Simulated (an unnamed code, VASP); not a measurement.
# Cross-check of InP between VASP and the unnamed code, part 2 of 2

One calculation is typed for both programs; each brings its own data sets. How far apart do they land? The cell is generated by rule, not measured, and may not be a known phase. Of the first pair: The structure shown is the start of the unnamed-code relaxation below; VASP solves that cell, so the two are compared at the walk's first step.

VASP 6.6.1 and the unnamed code.

So far: Set-up; the unnamed code: relaxation, r2SCAN; VASP: single point, r2SCAN, start cell, pair 1.

## Step 3: VASP: single point, r2SCAN, start cell, pair 1 (continued)

Level of this step: r2SCAN; plane waves and PAW (In_d, P); invented cell (VASP).

Numbers of over 12 decimals in the logs are rounded to 6 here.

From OUTCAR (step 3):

```text
ion  position               nearest neighbor table
   1  0.000  0.000  0.000-   6 2.54   6 2.54   6 2.54   4 2.62
   2  0.333  0.667  0.333-   4 2.54   4 2.54   4 2.54   5 2.62
   3  0.667  0.333  0.667-   5 2.54   5 2.54   5 2.54   6 2.62
   4  0.000  0.000  0.250-   2 2.54   2 2.54   2 2.54   1 2.62
   5  0.333  0.667  0.583-   3 2.54   3 2.54   3 2.54   2 2.62
   6  0.667  0.333  0.917-   1 2.54   1 2.54   1 2.54   3 2.62

  LATTYP: Found a hexagonal cell.
 ALAT       =     4.1330000000
 C/A-ratio  =     2.5314589886

 Subroutine GETGRP returns: Found  6 space group operations
 (whereof  6 operations were pure point group operations)

The static configuration has the point symmetry C_3v.

 Found     24 irreducible k-points:

   k-points           NKPTS =     24   k-points in BZ     NKDIM =     24   number of bands    NBANDS=     33

   dimension x,y,z NGX =    28 NGY =   28 NGZ =   72
   dimension x,y,z NGXF=    56 NGYF=   56 NGZF=  144

   ENCUT  =  440.0 eV  32.34 Ry    5.69 a.u.   7.07  7.07 17.89*2*pi/ulx,y,z

   NELECT =      54.0000    total number of electrons

 k-points in reciprocal lattice and weights: Automatic mesh
   0.00000000  0.00000000  0.00000000       0.007
   0.16666667  0.00000000  0.00000000       0.042
   0.33333333  0.00000000  0.00000000       0.042
   0.50000000  0.00000000  0.00000000       0.021
   0.16666667  0.16666667  0.00000000       0.042
   0.33333333  0.16666667  0.00000000       0.083
   0.33333333  0.33333333  0.00000000       0.014
   0.00000000  0.00000000  0.25000000       0.014
   0.16666667  0.00000000  0.25000000       0.042
[...]
0.33333333  0.16666667  0.50000000       0.083
   0.33333333  0.33333333  0.50000000       0.014

 average (electrostatic) potential at core
       1-101.4727       2-101.4727       3-101.4727       4 -85.9819       5 -85.9819
       6 -85.9819

 E-fermi :   5.2647

 k-point     1 :       0.0000    0.0000    0.0000
  band No.  band energies     occupation
    ...
     23       4.0851      2.00000
     24       4.0851      2.00000
     25       4.6686      2.00000
     26       4.7809      2.00000
     27       4.7809      2.00000
     28       5.7485      0.00000
     29       6.9128      0.00000
     30       6.9128      0.00000
     31       8.9381      0.00000
     32       9.3305      0.00000
    ...

 k-point     2 :       0.1667    0.0000    0.0000
  band No.  band energies     occupation
    ...
     23       3.0274      2.00000
     24       3.4749      2.00000
     25       3.9962      2.00000
     26       4.3462      2.00000
     27       4.4131      2.00000
     28       6.8743      0.00000
     29       7.8849      0.00000
     30       8.0283      0.00000
     31       8.9230      0.00000
     32       9.2278      0.00000
    ...

 k-point     3 :       0.3333    0.0000    0.0000
  band No.  band energies     occupation
    ...
     23       2.2343      2.00000
     24       2.7876      2.00000
     25       3.5456      2.00000
     26       3.6300      2.00000
     27       3.6746      2.00000
     28       7.2763      0.00000
     29       7.3482      0.00000
     30       7.9634      0.00000
     31       7.9835      0.00000
     32       9.0571      0.00000
    ...

  Total        1.3765668      1.3765668     -2.8694718      0.0000000      0.0000000      0.0000000
  in kB       14.2498451     14.2498451    -29.7039910      0.0000000      0.0000000      0.0000000
  external PRESSURE =      -0.4014336 kB  Pullay stress =       0.0000000 kB

  energy-cutoff  :      440.00
  volume of cell :      154.77
      direct lattice vectors                 reciprocal lattice vectors
     4.133000000  0.000000000  0.000000000     0.241954996  0.139692782  0.000000000
    -2.066500000  3.579283000  0.000000000     0.000000000  0.279385564  0.000000000
     0.000000000  0.000000000 10.462520000     0.000000000  0.000000000  0.095579268

 POSITION                                       TOTAL-FORCE (eV/Angst)
 -----------------------------------------------------------------------------------
      0.00000      0.00000      0.00000        -0.000000      0.000000      0.250664
     -0.00000      2.38619      3.48751        -0.000000     -0.000000      0.250664
      2.06650      1.19309      6.97501         0.000000     -0.000000      0.250664
      0.00000      0.00000      2.61563         0.000000      0.000000     -0.250664
     -0.00000      2.38619      6.10314         0.000000      0.000000     -0.250664
      2.06650      1.19309      9.59064        -0.000000      0.000000     -0.250664
 -----------------------------------------------------------------------------------
    total drift:                                0.000000     -0.000001     -0.006534

  FREE ENERGIE OF THE ION-ELECTRON SYSTEM (eV)
  ---------------------------------------------------
  free  energy   TOTEN  =       -96.8308689164 eV

  energy  without entropy=      -96.8308689164  energy(sigma->0) =      -96.83086892

 total charge
# of ion       s       p       d       tot
------------------------------------------
    1        0.816   0.779   9.900  11.495
    2        0.816   0.779   9.900  11.495
    3        0.816   0.779   9.900  11.495
    4        1.018   1.505   0.000   2.523
    5        1.018   1.505   0.000   2.523
    6        1.018   1.505   0.000   2.523
--------------------------------------------------
tot          5.502   6.852  29.701  42.054

[... 3 further parts left out ...]
```

The run ends at a pressure of -0.04 GPa, with forces up to 0.25 eV/Å.

## Step 4: Side by side

Known differences besides the potentials themselves: VASP keeps PBE cores, the unnamed code makes them for the functional; fixed occupations in the unnamed code, narrow Gaussian smearing in VASP; the cutoff is 500 eV in the unnamed code and 440 eV in VASP. Total energies have different zeros and are not compared.

Forces (eV/Å; atoms numbered as in POSCAR):

| atom | unnamed code x, y, z | VASP x, y, z |
| --- | --- | --- |
| In1 | 0.000, 0.000, 0.256 | 0.000, 0.000, 0.251 |
| In2 | 0.000, 0.000, 0.256 | 0.000, 0.000, 0.251 |
| In3 | 0.000, 0.000, 0.256 | 0.000, 0.000, 0.251 |
| P4 | 0.000, 0.000, -0.256 | 0.000, 0.000, -0.251 |
| P5 | 0.000, 0.000, -0.256 | 0.000, 0.000, -0.251 |
| P6 | 0.000, 0.000, -0.256 | 0.000, 0.000, -0.251 |

The forces differ by 3.1 meV/Å r.m.s., which is 2.2 % of the r.m.s. force of 0.145 eV/Å (both taken over all components).

## Step 5: unnamed code: relaxation, r2SCAN

This run makes the geometry at which the two programs are then compared. The cell compared in this pair holds 152.25 Å³, against 154.77 Å³ for the pair before.

The structure compared here is the end of the unnamed-code relaxation.

This is the run of step 2 again, met here at its other cell.

## Step 6: VASP: single point, r2SCAN, cell relaxed in part, pair 2

The same cell, functional and mesh now go to VASP, with its own data sets.

The input, INCAR:

```
SYSTEM = InP
PREC = Accurate
ENCUT = 550
EDIFF = 1E-06
NELM = 120
ISMEAR = 0
SIGMA = 0.01
LREAL = .FALSE.
ALGO = Normal
METAGGA = R2SCAN
LASPH = .TRUE.
NBANDS = 33
LORBIT = 11
LWAVE = .FALSE.
LCHARG = .FALSE.
ISIF = 2
GGA_COMPAT = .FALSE.
EFERMI = MIDGAP
LMIXTAU = .TRUE.
KPAR = 2
```

The input, POSCAR:

```
InP
1.0
    4.1330000000      0.0000000000      0.0000000000
   -2.0665000000      3.5792829938      0.0000000000
    0.0000000000      0.0000000000     10.2920460274
In P
3 3
Direct
    0.0000000000      0.0000000000      0.0009278089
    0.3333333333      0.6666666667      0.3342611423
    0.6666666667      0.3333333333      0.6675944756
    0.0000000000      0.0000000000      0.2490721911
    0.3333333333      0.6666666667      0.5824055244
    0.6666666667      0.3333333333      0.9157388577
```

The input, KPOINTS:

```
Automatic mesh
0
Gamma
6 6 4
0 0 0
```

Potentials, in the order of the species: In_d and P (PBE family, release 64).

The run is started by

```bash
$ mpirun -np 2 vasp_std
```

The log of the run:

```text
[banner, memory and clock lines left out]
running    2 mpi-ranks, on    1 nodes
[...]
[... a notice as in an earlier step ...]

 LDA part: xc-table for (None), standard interpolation
 POSCAR, INCAR and KPOINTS ok, starting setup
[...]
entering main loop
       N       E                     dE             d eps       ncg     rms          rms(c)
DAV:   1     0.446924388633E+03    0.44692E+03   -0.26239E+04  1584   0.201E+03
DAV:   2    -0.423743941983E+02   -0.48930E+03   -0.48050E+03  1600   0.477E+02
DAV:   3    -0.104468596591E+03   -0.62094E+02   -0.60498E+02  1971   0.187E+02
DAV:   4    -0.107529361604E+03   -0.30608E+01   -0.30512E+01  1959   0.423E+01
[...]
DAV:  20    -0.968665630635E+02   -0.68717E-04   -0.14360E-04  1990   0.105E-01    0.276E-02
DAV:  21    -0.968665637161E+02   -0.65263E-06   -0.43215E-05  2315   0.356E-02    0.312E-02
DAV:  22    -0.968665638435E+02   -0.12746E-06   -0.21445E-06  1457   0.100E-02
   1 F= -.96866564E+02 E0= -.96866564E+02  d E =0.000000E+00
```

From OUTCAR (step 6):

```text
  Total        1.4212871      1.4212871     -0.1226286      0.0000000      0.0000000      0.0000000
  in kB       14.9564747     14.9564747     -1.2904444      0.0000000      0.0000000      0.0000000
  external PRESSURE =       9.5408350 kB  Pullay stress =       0.0000000 kB

 POSITION                                       TOTAL-FORCE (eV/Angst)
 -----------------------------------------------------------------------------------
      0.00000      0.00000      0.00955        -0.000000     -0.000000     -0.001056
     -0.00000      2.38619      3.44023        -0.000000      0.000000     -0.001056
      2.06650      1.19309      6.87091        -0.000000     -0.000000     -0.001056
      0.00000      0.00000      2.56346         0.000000      0.000000      0.001056
     -0.00000      2.38619      5.99414         0.000000      0.000000      0.001056
      2.06650      1.19309      9.42483         0.000000      0.000000      0.001056
 -----------------------------------------------------------------------------------
    total drift:                                0.000000     -0.000001     -0.000047

  FREE ENERGIE OF THE ION-ELECTRON SYSTEM (eV)
  ---------------------------------------------------
  free  energy   TOTEN  =       -96.8665638435 eV

  energy  without entropy=      -96.8665638435  energy(sigma->0) =      -96.86656384

[... 1 part as in an earlier step ...]

[... 2 further parts left out ...]
[key lines of the parts left out:]
E-fermi :   5.4996
```

The run ends at a pressure of 0.95 GPa, with forces up to 0.0011 eV/Å.

## Step 7: Comparison

What differs besides the data sets and the points named for the pairs above, as far as they apply: the cutoff is 500 eV in the unnamed code and 550 eV in VASP; the unnamed code's pressure holds a Pulay correction, VASP's none. Total energies have different zeros and are not compared.

Both answers:

| quantity | unnamed code | VASP | difference |
| --- | --- | --- | --- |
| pressure (GPa) | 1.07 | 0.95 | +0.12 |
| gap on the k mesh (eV) | 1.070 | 1.073 | -0.003 |

A gap on the mesh is an upper bound, since the band edges may lie between its points. VASP's last cycles still show a density residual of 3e-03, so its state may not be settled.

## Step 8: Summary of results

| Property | Result |
| --- | --- |
| r.m.s. force difference (single point, r2SCAN, start cell, pair 1) | 3.1 meV/Å |
| difference in gap on the k mesh (single point, r2SCAN, cell relaxed in part, pair 2) | -0.0035 eV |

The r.m.s. force difference is 3.1 meV/Å (single point, r2SCAN, start cell, pair 1), within the 12 meV/Å picked in this series as the mark of a large difference. How closely two codes agree says nothing of how well the functional describes the real material.

[Lines on the potential files, build, host, timing and source positions are cut from VASP's logs without a mark.]

[Logs are printed without paths, hosts, clocks, repeated set-up lines and the standing remarks that a program may print on its own settings, such as how far it seeks lower states.]

[Hosts, paths, dates, database ids (printed as entryN), source tags and the programs' standing remarks are cut or masked in the printed files.]

[VASP runs that did not converge can be left out without a line of their own.]
